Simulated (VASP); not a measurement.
Given:

```
MnAs
1.0
    3.35400     0.00000     0.00000
    0.00000     3.35400     0.00000
    0.00000     0.00000     3.35400
Mn As
1 1
Cartesian
  0.00000   0.00000   0.00000
  1.67700   1.67700   1.67700
```
Starting moments (μB, in the order of the record's atoms Mn As): 4.0 0.0.

Level of theory: PBEsol GGA, VASP's PBE PAW potentials (set 64) (plane waves; VASP). Run with 400 eV cut-off, 10×10×10 Γ-centred mesh, first-order Methfessel-Paxton smearing of 0.10 eV, potentials Mn_pv As.

Energy and stress use the plane-wave basis of the starting cell. The moments were started parallel, and other spin orders were not tried in this run.

Question: The ions, cell shape and volume are relaxed. Give the cell that the relaxation ends in.

Answer: 
```
MnAs
1.0
    2.89862     0.00000     0.00000
    0.00000     2.89862     0.00000
    0.00000     0.00000     2.89862
Mn As
1 1
Direct
  0.00000   0.00000   0.00000
  0.50000   0.50000   0.50000
```
Space group Pm-3m (221), at a tolerance of 0.03 Å. The cell ends with -0.01 μB, on the sites -0.01 0.00 μB: the starting moment on Mn was lost during the relaxation, so this is the cell of a non-magnetic state. Moments weren't set anew at the final cell, so a magnetic state with a larger cell and lower energy isn't ruled out.

Question: How do energy and volume change from the first to the last step?

Answer: The energy (σ→0) changes by -392.1 meV/atom and the volume by -35.5 %, in 10 ionic steps.

The structure was generated: MnAs was put into the CsCl type type (Pm-3m), which need not be its known phase. This run relaxes it. Symmetry was kept, so distortions that lower it aren't found.
